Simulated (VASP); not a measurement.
Consider the following.

```xyz
6
Lattice="3.1572 0.0000 0.0000 0.0000 3.1572 0.0000 0.0000 0.0000 24.4584" Properties=species:S:1:pos:R:3 pbc="T T T"
W      1.5786     0.0000     8.2827
W      0.0000     1.5786     9.8613
W      1.5786     0.0000    11.4399
W      0.0000     1.5786    13.0185
W      1.5786     0.0000    14.5971
W      0.0000     1.5786    16.1757
```

Method: PBEsol GGA, VASP's PBE PAW potentials (set 64) (plane waves; VASP). Numerical set-up: PREC = Normal, EDIFF = 1E-5, 400 eV cut-off, 9×9×1 Γ-centred mesh, first-order Methfessel-Paxton smearing of 0.10 eV, potentials W_sv.

**Question.** The ions are relaxed. Which structure does the run end with?

**Answer.** 
```xyz
6
Lattice="3.1572 0.0000 0.0000 0.0000 3.1572 0.0000 0.0000 0.0000 24.4584" Properties=species:S:1:pos:R:3 pbc="T T T"
W      1.5786     0.0000     8.4407
W      0.0000     1.5786     9.8378
W      1.5786     0.0000    11.4543
W      0.0000     1.5786    13.0041
W      1.5786     3.1572    14.6206
W      0.0000     1.5786    16.0177
```

**Question.** How much energy does the relaxation gain?

**Answer.** The energy (σ→0) changes by -62.3 meV/atom, in 9 ionic steps.

The cell is a thin slab with vacuum, built from W (bcc): (100) face. Its 1×1 surface cell leaves out the c(2×2) reconstruction that clean W(100) shows at low temperature, so the layers only move along the surface normal.
